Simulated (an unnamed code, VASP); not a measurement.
# TiO2: VASP beside the unnamed code, part 3 of 3

Aim: how closely do two programs agree when they are given the same cell, functional and k mesh? The cell is taken from a series of runs on this material, whose earlier steps may have relaxed, scaled, displaced or heated it; both programs get it as it stands.

VASP 6.6.1 and the unnamed code.

So far: The structure; the unnamed code: zone-centre phonons, PBE, pair 1; VASP: zone-centre phonons, PBE, pair 1; Side by side.

### Step 5. The unnamed code: zone-centre phonons, PBE, pair 2

Level of this step: the unnamed code beside VASP: Kohn-Sham DFT, plane waves, PBE (unnamed code).

Second derivatives magnify differences that forces hide, and they need a tight electronic threshold.

The cell is taken from a series of runs on this material, whose earlier steps may have relaxed, scaled, displaced or heated it; both programs get it as it stands.

input.yaml

```yaml
crystal:
  lattice:
    - [2.8816503617, 0.0, 0.0]
    - [-1.4408251808, 2.5954057148, 0.0]
    - [0.0, 0.0, 28.7]
  atoms:
    - { symbol: Ti, position: [0.3318187424, 0.6636374847, 0.3484320557] }
    - { symbol: O, position: [0.6674239622, 0.3348479244, 0.3874579246] }
    - { symbol: O, position: [0.6674239622, 0.3348479244, 0.3094061868] }
  periodic: [true, true, false]
kpoints:
  mp_grid: { grid: [12, 12, 1] }
hamiltonian:
  xc: pbe
  pseudopotentials: { kind: paw, paw: { folder: soft_1 } }
scf:
  occupations: { method: fixed }
output:
  eigenvalues: true
phonons:
  method: dfpt
```

Started as:

```sh
> dft run input.yaml --threads 4 --pin off --max-ram 16384MiB --backend cpu --events-out ev --progress --plain --runs-dir out
```

Numbers of over 12 decimals in the logs are rounded to 6 here.

Log:

```text
[...]
Crystal: 3 atoms, lattice volume = 214.649 Å³
Basis set: ecut = 420 eV, 4127 PW (Γ), exchange–correlation on 40×40×384 points (8 copies of the dense FFT grid, shifted against one another)
Bands: 16, of which v1, the nominal top of the filled ones, is band 12 counted from 1 (11 counted from 0)
Symmetry: 4 space group operations
[...]
k-point 2: bands = [... 8 lower, -10.9592, -10.5271, -10.3822, -8.4274, -6.1207, -4.6875, -4.4127, -4.2805]
  k-point 42: bands = [... 8 lower, -11.4586, -10.7010, -10.5192, -8.5348, -7.3377, -5.1166, -4.1543, -4.1349]
[...]
ASR residual: 1.603e-4 → 0.000e0 eV/Å²; symmetrization residual: 4.440e-6 eV/Å²
[...]
ASR residual per site (eV/Å²): 8.32e-5 1.60e-4 4.77e-5
  Γ frequencies (cm⁻¹): -339.21 -331.21 0.00 0.00 0.00 367.23 378.44 570.39 713.04
[...]
[key lines of the parts left out:]
SCF converged after 16 iterations
Free energy (F): -3636.910636 eV
Fermi energy:    -8.356945 eV
```

It took 69 s on 4 threads of Arm Neoverse N1, shared host; peak memory 0.86 GiB.

### Step 6. VASP: zone-centre phonons, PBE, pair 2

The same cell, functional and mesh now go to VASP, with its own data sets.

INCAR

```
SYSTEM = TiO2
PREC = Accurate
ENCUT = 600
EDIFF = 1E-08
NELM = 120
ISMEAR = 0
SIGMA = 0.01
LREAL = .FALSE.
ALGO = Normal
GGA = PE
NBANDS = 18
LASPH = .TRUE.
LORBIT = 11
LWAVE = .FALSE.
LCHARG = .FALSE.
ISIF = 2
IBRION = 8
GGA_COMPAT = .FALSE.
EFERMI = MIDGAP
NELMDL = -8
KPAR = 2
```

POSCAR

```
TiO2
1.0
    2.8816503617      0.0000000000      0.0000000000
   -1.4408251808      2.5954057148      0.0000000000
    0.0000000000      0.0000000000     28.7000000000
Ti O
1 2
Direct
    0.3318187424      0.6636374847      0.3484320557
    0.6674239622      0.3348479244      0.3874579246
    0.6674239622      0.3348479244      0.3094061868
```

KPOINTS

```
Automatic mesh
0
Gamma
12 12 1
0 0 0
```

Potentials, in the order of the species: Ti_sv and O (PBE family, release 64).

Started as:

```sh
> mpirun -np 2 vasp_std
```

Log:

```text
[... set-up lines as in an earlier step ...]
 entering main loop
       N       E                     dE             d eps       ncg     rms          rms(c)
DAV:   1     0.233784886887E+03    0.23378E+03   -0.12363E+04  1892   0.118E+03
DAV:   2     0.511579362603E+01   -0.22867E+03   -0.22082E+03  2100   0.297E+02
DAV:   3    -0.320967695592E+02   -0.37213E+02   -0.37042E+02  2402   0.123E+02
DAV:   4    -0.335370142988E+02   -0.14402E+01   -0.14375E+01  2210   0.239E+01
[...]
DAV:  30    -0.250929561357E+02   -0.47562E-07   -0.18998E-09  1020   0.375E-04    0.302E-05
DAV:  31    -0.250929561547E+02   -0.19048E-07   -0.15251E-10  1084   0.168E-04    0.332E-05
DAV:  32    -0.250929561619E+02   -0.71800E-08    0.97107E-11  1012   0.114E-04
   1 F= -.25092956E+02 E0= -.25092956E+02  d E =0.000000E+00
 Linear response reoptimize wavefunctions to high precision
DAV:   1    -0.250929561636E+02   -0.17167E-08    0.19283E-10  1022   0.510E-05
DAV:   2    -0.250929561637E+02   -0.45475E-10    0.21727E-10   968   0.218E-05
 Linear response DOF=           6
 Linear response progress:
[...]
RMM:  16    -0.358461107072E+00    0.29102E-07    0.40762E-08  3644   0.174E-04    0.116E-05
RMM:  17    -0.358461076146E+00    0.30927E-07    0.15226E-08  3829   0.104E-04    0.376E-06
RMM:  18    -0.358461080779E+00   -0.46335E-08    0.56047E-09  3882   0.602E-05    0.118E-06
 first order change of Fermi-energy  -0.47999E+00
 force on displaced ion       2 direction 2 :   0.000   0.680   0.817
 Linear response progress:
  Degree of freedom:   6/  6
       N       E                     dE             d eps       ncg     rms          rms(c)
RMM:   1    -0.422128811919E+00   -0.42213E+00    0.12395E-01  3326   0.377E+00
RMM:   2    -0.405419193222E+00    0.16710E-01   -0.15680E-02  3018   0.898E-01    0.263E-01
RMM:   3    -0.406355911407E+00   -0.93672E-03   -0.21133E-03  3059   0.291E-01    0.155E-01
RMM:   4    -0.407049550854E+00   -0.69364E-03   -0.13924E-03  2910   0.263E-01    0.139E-01
[...]
RMM:  20    -0.407246936620E+00    0.16876E-06   -0.19679E-08  3437   0.110E-04    0.627E-06
RMM:  21    -0.407246878312E+00    0.58309E-07   -0.99598E-08  3760   0.605E-05    0.457E-06
RMM:  22    -0.407246871305E+00    0.70063E-08   -0.55862E-08  3468   0.435E-05    0.439E-06
 first order change of Fermi-energy  -0.22180E+01
 force on displaced ion       2 direction 3 :   0.000   0.870 -20.645
 Linear response finished
```

From OUTCAR (step 6):

```text
  Total       -1.1132891     -2.7257611      0.0596577     -0.0000000      0.0000000      0.0000000
  in kB       -8.3097912    -20.3455731      0.4452957     -0.0000000      0.0000000      0.0000000
  external PRESSURE =      -9.4033562 kB  Pullay stress =       0.0000000 kB

 POSITION                                       TOTAL-FORCE (eV/Angst)
 -----------------------------------------------------------------------------------
      0.00000      1.72241     10.00000         0.000000      0.019395      0.000000
      1.44083      0.86907     11.12004        -0.000000     -0.009697      0.062697
      1.44083      0.86907      8.87996        -0.000000     -0.009697     -0.062697
 -----------------------------------------------------------------------------------
    total drift:                                0.000000     -0.000004      0.000011

[... 1 part as in an earlier step ...]

[... 1 further part left out ...]
```

### Step 7. Differences

The two programs side by side:

```tsv
quantity	unnamed code	VASP	difference
optical mode 1 (imaginary, printed as negative) (cm⁻¹)	-339.2	-338.1	-1.2
optical mode 2 (imaginary, printed as negative) (cm⁻¹)	-331.2	-328.8	-2.4
optical mode 3 (cm⁻¹)	367.2	373.2	-1.61 %
optical mode 4 (cm⁻¹)	378.4	384.5	-1.58 %
optical mode 5 (cm⁻¹)	570.4	569.6	+0.15 %
optical mode 6 (cm⁻¹)	713.0	713.2	-0.02 %
```

Modes are paired by rising frequency, not by their patterns, so a pair may set unlike modes beside each other; they are those without the splitting of longitudinal modes. Where the cell holds vacuum, a pressure given here is an average over it and none of the material.

### Step 8. VASP: zone-centre phonons, PBE, pair 3

Second derivatives magnify differences that forces hide, and they need a tight electronic threshold.

INCAR is that of step 6.

POSCAR

```
TiO2
1.0
    3.0257328797      0.0000000000      0.0000000000
   -1.5128664398      2.4955824180      0.0000000000
    0.0000000000      0.0000000000     28.7000000000
Ti O
1 2
Direct
    0.3346948520      0.6693897041      0.3484320557
    0.6659859073      0.3319718146      0.3874121301
    0.6659859073      0.3319718146      0.3094519813
```

KPOINTS is that of step 6.

Started as:

```sh
> mpirun -np 2 vasp_std
```

Log:

```text
[... set-up lines as in an earlier step ...]
 entering main loop
       N       E                     dE             d eps       ncg     rms          rms(c)
DAV:   1     0.238458996522E+03    0.23846E+03   -0.12323E+04  1892   0.118E+03
DAV:   2     0.566006377789E+01   -0.23280E+03   -0.22546E+03  2140   0.299E+02
DAV:   3    -0.321529259727E+02   -0.37813E+02   -0.37655E+02  2364   0.124E+02
DAV:   4    -0.335948015224E+02   -0.14419E+01   -0.14391E+01  2214   0.236E+01
[...]
DAV:  30    -0.250658782571E+02   -0.17633E-06   -0.33937E-09  1386   0.420E-04    0.759E-05
DAV:  31    -0.250658782757E+02   -0.18602E-07   -0.31065E-10  1026   0.173E-04    0.239E-05
DAV:  32    -0.250658782830E+02   -0.73237E-08    0.98034E-11  1010   0.875E-05
   1 F= -.25065878E+02 E0= -.25065878E+02  d E =0.000000E+00
 Linear response reoptimize wavefunctions to high precision
DAV:   1    -0.250658782859E+02   -0.29368E-08    0.18836E-10  1054   0.421E-05
DAV:   2    -0.250658782860E+02   -0.18190E-10    0.20140E-10   990   0.206E-05
 Linear response DOF=           6
 Linear response progress:
[...]
RMM:  16    -0.357985873012E+00    0.38992E-07   -0.17861E-07  3811   0.202E-04    0.825E-06
RMM:  17    -0.357985861526E+00    0.11486E-07    0.79626E-08  3883   0.118E-04    0.325E-06
RMM:  18    -0.357985862996E+00   -0.14700E-08   -0.36344E-08  3834   0.688E-05    0.367E-06
 first order change of Fermi-energy   0.27571E+00
 force on displaced ion       2 direction 2 :   0.000   0.974  -1.050
 Linear response progress:
  Degree of freedom:   6/  6
       N       E                     dE             d eps       ncg     rms          rms(c)
RMM:   1    -0.421185447408E+00   -0.42119E+00    0.12710E-01  3338   0.375E+00
RMM:   2    -0.404905099327E+00    0.16280E-01   -0.15709E-02  3028   0.891E-01    0.259E-01
RMM:   3    -0.405841385081E+00   -0.93629E-03   -0.20857E-03  3062   0.290E-01    0.154E-01
RMM:   4    -0.406510423520E+00   -0.66904E-03   -0.13599E-03  2916   0.261E-01    0.138E-01
[...]
RMM:  21    -0.406725850654E+00    0.28335E-07    0.26750E-07  3476   0.555E-05    0.170E-06
RMM:  22    -0.406725834169E+00    0.16485E-07    0.73214E-08  3898   0.306E-05    0.220E-06
RMM:  23    -0.406725829597E+00    0.45723E-08    0.86854E-08  3324   0.249E-05    0.142E-06
 first order change of Fermi-energy  -0.21942E+01
 force on displaced ion       2 direction 3 :  -0.000  -0.986 -20.419
 Linear response finished
```

From OUTCAR (step 8):

```text
  Total       -3.2870798     -1.5105824      0.0551975     -0.0000000      0.0000000      0.0000000
  in kB      -24.3016875    -11.1678765      0.4080803     -0.0000000      0.0000000      0.0000000
  external PRESSURE =     -11.6871612 kB  Pullay stress =       0.0000000 kB

 POSITION                                       TOTAL-FORCE (eV/Angst)
 -----------------------------------------------------------------------------------
     -0.00000      1.67052     10.00000        -0.000000     -0.023754     -0.000000
      1.51287      0.82846     11.11873         0.000000      0.011877      0.060778
      1.51287      0.82846      8.88127         0.000000      0.011877     -0.060778
 -----------------------------------------------------------------------------------
    total drift:                                0.000001     -0.000386     -0.000017

[... 1 part as in an earlier step ...]

[... 1 further part left out ...]
```

### Step 9. The unnamed code: zone-centre phonons, PBE, pair 3

The same cell, functional and mesh now go to the unnamed code, which takes its cutoff from its data sets.

The cell is taken from a series of runs on this material, whose earlier steps may have relaxed, scaled, displaced or heated it; both programs get it as it stands.

input.yaml, the sections that differ from step 5:

```yaml
crystal:
  lattice:
    - [3.0257328797, 0.0, 0.0]
    - [-1.5128664398, 2.495582418, 0.0]
    - [0.0, 0.0, 28.7]
  atoms:
    - { symbol: Ti, position: [0.334694852, 0.6693897041, 0.3484320557] }
    - { symbol: O, position: [0.6659859073, 0.3319718146, 0.3874121301] }
    - { symbol: O, position: [0.6659859073, 0.3319718146, 0.3094519813] }
  periodic: [true, true, false]
# kpoints, hamiltonian, scf, output, phonons: as in step 5
```

Started as:

```sh
> dft run input.yaml --threads 4 --pin off --max-ram 16384MiB --backend cpu --events-out ev --progress --plain --runs-dir out
```

Log:

```text
[...]
Crystal: 3 atoms, lattice volume = 216.713 Å³
Basis set: ecut = 420 eV, 4195 PW (Γ), exchange–correlation on 48×48×384 points (8 copies of the dense FFT grid, shifted against one another)
Bands: 16, of which v1, the nominal top of the filled ones, is band 12 counted from 1 (11 counted from 0)
Symmetry: 4 space group operations
[...]
k-point 2: bands = [... 8 lower, -11.2542, -10.5339, -10.4257, -8.3630, -6.1502, -4.6291, -4.5248, -4.2358]
  k-point 42: bands = [... 8 lower, -11.4270, -10.7531, -10.2622, -8.5888, -7.2371, -5.3833, -4.1591, -4.1233]
[...]
ASR residual: 6.994e-5 → 0.000e0 eV/Å²; symmetrization residual: 3.720e-6 eV/Å²
[...]
ASR residual per site (eV/Å²): 6.64e-5 6.99e-5 6.88e-5
  Γ frequencies (cm⁻¹): -349.83 -336.12 0.00 0.00 0.00 355.51 372.54 562.64 711.85
[...]
[key lines of the parts left out:]
SCF converged after 16 iterations
Free energy (F): -3636.881719 eV
Fermi energy:    -8.331992 eV
```

Elapsed: 76 s, on 4 threads of Arm Neoverse N1, shared host; peak memory 0.92 GiB.

### Step 10. Side by side

Compared:

```tsv
quantity	unnamed code	VASP	difference
optical mode 1 (imaginary, printed as negative) (cm⁻¹)	-349.8	-348.2	-1.6
optical mode 2 (imaginary, printed as negative) (cm⁻¹)	-336.1	-334.0	-2.1
optical mode 3 (cm⁻¹)	355.5	361.5	-1.67 %
optical mode 4 (cm⁻¹)	372.5	379.1	-1.73 %
optical mode 5 (cm⁻¹)	562.6	561.8	+0.14 %
optical mode 6 (cm⁻¹)	711.9	712.0	-0.02 %
```

Modes are paired by rising frequency, not by their patterns, so a pair may set unlike modes beside each other; they are those without the splitting of longitudinal modes. Where the cell holds vacuum, a pressure given here is an average over it and none of the material.

### Step 11. Results

- r.m.s. difference of the optical zone-centre modes, each program's sorted by frequency (zone-centre phonons, PBE, pair 1): 3.8 cm⁻¹
- difference in optical mode 4 (zone-centre phonons, PBE, pair 1): -1.6 %
- r.m.s. difference of the optical zone-centre modes, each program's sorted by frequency (zone-centre phonons, PBE, pair 2): 3.7 cm⁻¹
- difference in optical mode 3 (zone-centre phonons, PBE, pair 2): -1.6 %
- r.m.s. difference of the optical zone-centre modes, each program's sorted by frequency (zone-centre phonons, PBE, pair 3): 3.8 cm⁻¹
- difference in optical mode 4 (zone-centre phonons, PBE, pair 3): -1.7 %

**Reading.** The r.m.s. difference of the optical zone-centre modes, each program's sorted by frequency is 3.8 cm⁻¹ (zone-centre phonons, PBE, pair 1). Among the rows given in per cent, the largest difference of the zone-centre phonons, PBE, pair 1 pair is in optical mode 4, -1.6 %. Among the rows given in per cent, the largest difference of the zone-centre phonons, PBE, pair 2 pair is in optical mode 3, -1.6 %. Among the rows given in per cent, the largest difference of the zone-centre phonons, PBE, pair 3 pair is in optical mode 4, -1.7 %. Such differences can come from data sets, numerical settings and the points named under the comparisons, not from the functional's error against experiment.

[Lines on the potential files, build, host, timing and source positions are cut from VASP's logs without a mark.]

[Logs are printed without paths, hosts, clocks, repeated set-up lines and the standing remarks that a program may print on its own settings, such as how far it seeks lower states.]

[Hosts, paths, dates, database ids (printed as entryN), source tags and the programs' standing remarks are cut or masked in the printed files.]

[VASP runs that did not converge can be left out without a line of their own.]
